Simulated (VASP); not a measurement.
These are PBE GGA, VASP's PBE PAW potentials (set 64) (plane waves; VASP) values and carry that method's errors.

VASP input:

POSCAR:
```
Co
2.490280
  0.4999999299  -0.8660253751   0.0000000000
  0.4999999299   0.8660253751   0.0000000000
  0.0000000000   0.0000000000   1.6155609921
Co
2
direct
  0.3132549337   0.6465889337   0.2500000000
  0.6666670000   0.3333330000   0.7500000000
```

### KPOINTS
```
K-points
0
G
16 16 8
```

INCAR:
```
ALGO = Normal
EDIFF = 1E-7
ENCUT = 480
GGA = PE
ISIF = 2
ISMEAR = 1
ISPIN = 2
LASPH = .TRUE.
LCHARG = .FALSE.
LMAXMIX = 4
LORBIT = 10
LREAL = .FALSE.
LWAVE = .FALSE.
MAGMOM = 1.6 1.6
NELM = 100
PREC = Accurate
SIGMA = 0.1
SYSTEM = Co
```

POTCAR, in this order: Co (PBE.64 set). Program: vasp_std.

The run wrote:

**OUTCAR**
```
 ion  position               nearest neighbor table
   1  0.313  0.647  0.250-   2 2.45   2 2.45   2 2.47   2 2.47   2 2.50   2 2.50
   2  0.667  0.333  0.750-   1 2.45   1 2.45   1 2.47   1 2.47   1 2.50   1 2.50
  LATTYP: Found a hexagonal cell.
 ALAT       =     2.4902798509
 C/A-ratio  =     1.6155610888
 Subroutine PRICEL returns:
 Original cell was already a primitive cell.
 Subroutine GETGRP returns: Found  4 space group operations
The static configuration has the point symmetry C_1 .
 The point group associated with its full space group is C_2h.
The dynamic configuration has the point symmetry C_1 .
The overall configuration has the point symmetry C_1 .
 Subroutine INISYM returns: Found  4 space group operations
 Subroutine IBZKPT returns following result:
 Found    650 irreducible k-points:

 Following reciprocal coordinates:
            Coordinates               Weight
  0.000000  0.000000  0.000000      1.000000
  0.062500  0.000000  0.000000      2.000000
  0.000000  0.062500  0.000000      2.000000
 -0.062500  0.062500  0.000000      2.000000
  0.125000  0.000000  0.000000      2.000000
  0.000000  0.125000  0.000000      2.000000
 -0.125000  0.125000  0.000000      2.000000
  0.187500  0.000000  0.000000      2.000000
  0.000000  0.187500  0.000000      2.000000
 -0.187500  0.187500  0.000000      2.000000
  0.250000  0.000000  0.000000      2.000000
  0.000000  0.250000  0.000000      2.000000
 -0.250000  0.250000  0.000000      2.000000
  0.312500  0.000000  0.000000      2.000000
  0.000000  0.312500  0.000000      2.000000
 -0.312500  0.312500  0.000000      2.000000
  0.375000  0.000000  0.000000      2.000000
  0.000000  0.375000  0.000000      2.000000
 -0.375000  0.375000  0.000000      2.000000
  0.437500  0.000000  0.000000      2.000000
  0.000000  0.437500  0.000000      2.000000
...
```

File OSZICAR:
```
       N       E                     dE             d eps       ncg     rms          rms(c)
DAV:   1     0.769909397991E+02    0.76991E+02   -0.79225E+03 39744   0.150E+03
DAV:   2    -0.141074668005E+02   -0.91098E+02   -0.84336E+02 39042   0.250E+02
DAV:   3    -0.161590010923E+02   -0.20515E+01   -0.19977E+01 46350   0.532E+01
DAV:   4    -0.161910034015E+02   -0.32002E-01   -0.31994E-01 56188   0.506E+00
DAV:   5    -0.161912483314E+02   -0.24493E-03   -0.24492E-03 47585   0.424E-01    0.149E+01
DAV:   6    -0.145018271626E+02    0.16894E+01   -0.13611E+01 41800   0.753E+01    0.726E+00
DAV:   7    -0.141020265855E+02    0.39980E+00   -0.18960E+00 43634   0.271E+01    0.381E+00
DAV:   8    -0.140835300811E+02    0.18497E-01   -0.20216E-02 53461   0.158E+00    0.182E+00
DAV:   9    -0.140688319006E+02    0.14698E-01   -0.45892E-03 57803   0.122E+00    0.558E-01
DAV:  10    -0.140681823306E+02    0.64957E-03   -0.33147E-03 52100   0.805E-01    0.232E-01
DAV:  11    -0.140684670900E+02   -0.28476E-03   -0.42215E-04 52681   0.280E-01    0.314E-02
DAV:  12    -0.140684672668E+02   -0.17682E-06   -0.96854E-06 45559   0.330E-02    0.159E-02
DAV:  13    -0.140684670945E+02    0.17224E-06   -0.23676E-06 54991   0.227E-02    0.659E-03
DAV:  14    -0.140684668201E+02    0.27438E-06   -0.31842E-07 43576   0.689E-03    0.738E-04
DAV:  15    -0.140684667148E+02    0.10530E-06   -0.17608E-08 21432   0.182E-03    0.761E-04
DAV:  16    -0.140684667255E+02   -0.10609E-07   -0.36841E-09 20592   0.918E-04
   1 F= -.14068467E+02 E0= -.14068767E+02  d E =0.899912E-03  mag=     3.1429
```

**OUTCAR**
```
------------------------ aborting loop because EDIFF is reached ----------------------------------------
  FORCE on cell =-STRESS in cart. coord.  units (eV):
  Direction    XX          YY          ZZ          XY          YZ          ZX
  --------------------------------------------------------------------------------------
  Total       -0.0464124     -0.0349565      0.0176802     -0.1087496      0.0000000      0.0000000
  in kB       -3.4414859     -2.5920304      1.3109889     -8.0638009      0.0000000      0.0000000
  external PRESSURE =      -1.5741758 kB  Pullay stress =       0.0000000 kB
  volume of cell :       21.61
      direct lattice vectors                 reciprocal lattice vectors
     1.245139825 -2.156645671  0.000000000     0.401561326 -0.231841515  0.000000000
     1.245139825  2.156645671  0.000000000     0.401561326  0.231841515  0.000000000
     0.000000000  0.000000000  4.023199227     0.000000000  0.000000000  0.248558409
 POSITION                                       TOTAL-FORCE (eV/Angst)
 -----------------------------------------------------------------------------------
      1.19514      0.71888      1.00580         0.134915     -0.001442      0.000000
      1.24514     -0.71888      3.01740        -0.134915      0.001442     -0.000000
 -----------------------------------------------------------------------------------
    total drift:                               -0.000040      0.000001      0.000000
  FREE ENERGIE OF THE ION-ELECTRON SYSTEM (eV)
  ---------------------------------------------------
  free  energy   TOTEN  =       -14.0684667255 eV

  energy  without entropy=      -14.0693666374  energy(sigma->0) =      -14.06876670

 total charge

# of ion       s       p       d       tot
------------------------------------------
    1        0.490   0.523   7.269   8.282
    2        0.490   0.523   7.269   8.282
--------------------------------------------------
tot          0.979   1.047  14.539  16.565

 magnetization (x)

# of ion       s       p       d       tot
------------------------------------------
    1       -0.016  -0.057   1.665   1.592
    2       -0.016  -0.057   1.665   1.592
--------------------------------------------------
tot         -0.032  -0.114   3.330   3.184
```
(Selected blocks of OUTCAR.)

### OUTCAR
```
 val. band max:       10.3308320838   @ k =   0.0000   0.0000   0.1250

 cond. band min:      10.3330494219   @ k =  -0.0625   0.3125   0.3750


 Fermi energy:        10.3311023135

 spin component 1

 k-point     1 :       0.0000    0.0000    0.0000
  band No.  band energies     occupation
      1       1.3907      1.00000
      2       5.1842      1.00000
      3       7.7089      1.00000
      4       7.7242      1.00000
      5       7.7604      1.00000
      6       8.0365      1.00000
      7       8.0853      1.00000
      8       8.3266      1.00000
      9       8.4670      1.00000
     10       9.4229      1.00000
     11       9.5825      1.00000
     12      10.2583      0.96935
     13      16.7367      0.00000
     14      32.3093      0.00000
     15      34.8481      0.00000

 k-point     2 :       0.0625    0.0000    0.0000
  band No.  band energies     occupation
      1       1.5285      1.00000
      2       5.2686      1.00000
      3       7.5534      1.00000
      4       7.8199      1.00000
      5       7.8552      1.00000
      6       8.0616      1.00000
      7       8.0959      1.00000
      8       8.2621      1.00000
      9       8.4195      1.00000
     10       8.9793      1.00000
     11       9.4590      1.00000
     12      11.0074     -0.00000
     13      16.7602      0.00000
     14      31.2203      0.00000
     15      33.3018      0.00000

 k-point     3 :       0.0000    0.0625    0.0000
  band No.  band energies     occupation
      1       1.5283      1.00000
      2       5.2663      1.00000
      3       7.5740      1.00000
      4       7.7904      1.00000
      5       7.8805      1.00000
      6       8.0059      1.00000
      7       8.1376      1.00000
      8       8.2864      1.00000
      9       8.3881      1.00000
     10       8.9013      1.00000
     11       9.5875      1.00000
     12      10.9634     -0.00000
     13      16.7596      0.00000
...
```

The compound is Co in the hcp structure. This cell was strained or had an atom moved on purpose.
